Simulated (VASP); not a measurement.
Calculation: RPBE GGA, VASP's PBE PAW potentials (set 64) (plane waves; VASP 6.6.1). For the first row: Run with 520 eV cut-off, 9×9×9 Γ-centred mesh, Gaussian smearing of 0.050 eV, potentials B As.

```csv
system,energy (eV/atom)
BAs (zinc blende),-5.3744
B atom,-0.5708
As atom,-1.7880
```

Atoms are spin-polarised in a large box without symmetry, with the spin fixed by Hund's rule, and may not be in the lowest state of each functional; no zero-point energy is added.

**Question.** What is the cohesive energy per atom of BAs?

**Answer.** The references average (1×(-0.5708) + 1×(-1.7880))/2 = -1.1794 eV, so the cohesive energy is -1.1794 − (-5.3744) = 4.195 eV/atom.
